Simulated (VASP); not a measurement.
Computed with LDA (Ceperley-Alder, Perdew-Zunger), VASP's LDA PAW potentials (set 64) (plane waves; VASP).

Gaps are without spin-orbit coupling.

```yaml
volume_per_atom: 12.52 Å³/atom
band gap (over mesh and band path): 2.94 eV
smallest direct gap (over mesh and band path): 3.36 eV
hill_bulk_modulus: 127 GPa
hill_shear_modulus: 36.8 GPa
```

Question: Which relaxed crystal gives these values?
A) CdF2, Fm-3m (225)
B) Mg3Sb2, P-3m1 (164)
C) Bi2O3, Pm (6)
D) HfO2, Fm-3m (225)

Answer: A, CdF2, Fm-3m (225)
